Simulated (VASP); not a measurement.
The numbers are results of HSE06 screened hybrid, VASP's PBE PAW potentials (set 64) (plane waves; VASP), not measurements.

VASP input:

File POSCAR:
```
Si2H6
12.0
  1.0000000000   0.0000000000   0.0000000000
  0.0000000000   1.0416666667   0.0000000000
  0.0000000000   0.0000000000   1.0833333333
Si H
2 6
direct
  0.5000000000   0.5000215872   0.5902116495
  0.5000000000   0.4999784128   0.4097883505
  0.5000000000   0.6121947937   0.6299444667
  0.3987952636   0.4439102688   0.6299433509
  0.6012047364   0.4439102688   0.6299433509
  0.5000000000   0.3878052063   0.3700555333
  0.3987952636   0.5560897312   0.3700566491
  0.6012047364   0.5560897312   0.3700566491
```

INCAR:
```
NELM = 50   ! most electronic steps
ISYM = 3
GGA = PE   ! PBE
ISIF = 0
LWAVE = .FALSE.
SYSTEM = Si2H6
HFSCREEN = 0.2   ! 1/Angstrom
PRECFOCK = Fast
ALGO = Normal   ! blocked Davidson
SIGMA = 0.05
LCHARG = .FALSE.
LHFCALC = .TRUE.
LVHAR = .TRUE.
LASPH = .TRUE.
ENCUT = 450
LREAL = Auto   ! projection in real space or not
NELMIN = 4
ISMEAR = 0   ! Gaussian
PREC = Normal
EDIFF = 1E-5   ! SCF stop (eV)
AEXX = 0.25
SYMPREC = 1E-4
```

### KPOINTS
```
Automatic mesh
0
Gamma
1 1 1
0 0 0
```

POTCAR, in this order: Si H (PBE.64 set). Program: vasp_gam. Read from the step before: WAVECAR.

Output of the run:

OSZICAR:
```
       N       E                     dE             d eps       ncg     rms          rms(c)
DAV:   1    -0.359869891237E+02   -0.35987E+02   -0.45489E-01    36   0.539E+00    0.397E+00
DAV:   2    -0.359908181765E+02   -0.38291E-02   -0.14034E-02    40   0.708E-01    0.254E+00
DAV:   3    -0.359901488857E+02    0.66929E-03   -0.51517E-04    40   0.145E-01    0.151E+00
DAV:   4    -0.359899262155E+02    0.22267E-03   -0.26022E-04    24   0.100E-01    0.867E-01
DAV:   5    -0.359898682182E+02    0.57997E-04   -0.70082E-05    36   0.540E-02    0.499E-01
DAV:   6    -0.359898492522E+02    0.18966E-04   -0.13187E-05    32   0.228E-02    0.289E-01
DAV:   7    -0.359898447999E+02    0.44522E-05   -0.42322E-06    32   0.130E-02
   1 F= -.35989845E+02 E0= -.35989845E+02  d E =-.104043E-10
```

OUTCAR:
```
------------------------ aborting loop because EDIFF is reached ----------------------------------------
  volume of cell :     1950.00
      direct lattice vectors                 reciprocal lattice vectors
    12.000000000  0.000000000  0.000000000     0.083333333  0.000000000  0.000000000
     0.000000000 12.500000000  0.000000000     0.000000000  0.080000000  0.000000000
     0.000000000  0.000000000 13.000000000     0.000000000  0.000000000  0.076923077
 POSITION                                       TOTAL-FORCE (eV/Angst)
 -----------------------------------------------------------------------------------
      6.00000      6.25027      7.67275         0.000000     -0.002990      0.064460
      6.00000      6.24973      5.32725        -0.000000      0.002990     -0.064460
      6.00000      7.65243      8.18928         0.000000     -0.168431     -0.065338
      4.78554      5.54888      8.18926         0.163059      0.077157     -0.065365
      7.21446      5.54888      8.18926        -0.163059      0.077157     -0.065365
      6.00000      4.84757      4.81072         0.000000      0.168431      0.065338
      4.78554      6.95112      4.81074         0.163059     -0.077157      0.065365
      7.21446      6.95112      4.81074        -0.163059     -0.077157      0.065365
 -----------------------------------------------------------------------------------
    total drift:                               -0.000000      0.000000      0.000000
  FREE ENERGIE OF THE ION-ELECTRON SYSTEM (eV)
  ---------------------------------------------------
  free  energy   TOTEN  =       -35.9898447999 eV

  energy  without entropy=      -35.9898447999  energy(sigma->0) =      -35.98984480

  exchange ACFDT corr.  =         0.00000000  see jH, gK, PRB 81, 115126
```
(Selected blocks of OUTCAR.)

The cell is a molecule in a box. The molecule's geometry comes from a PBE relaxation.
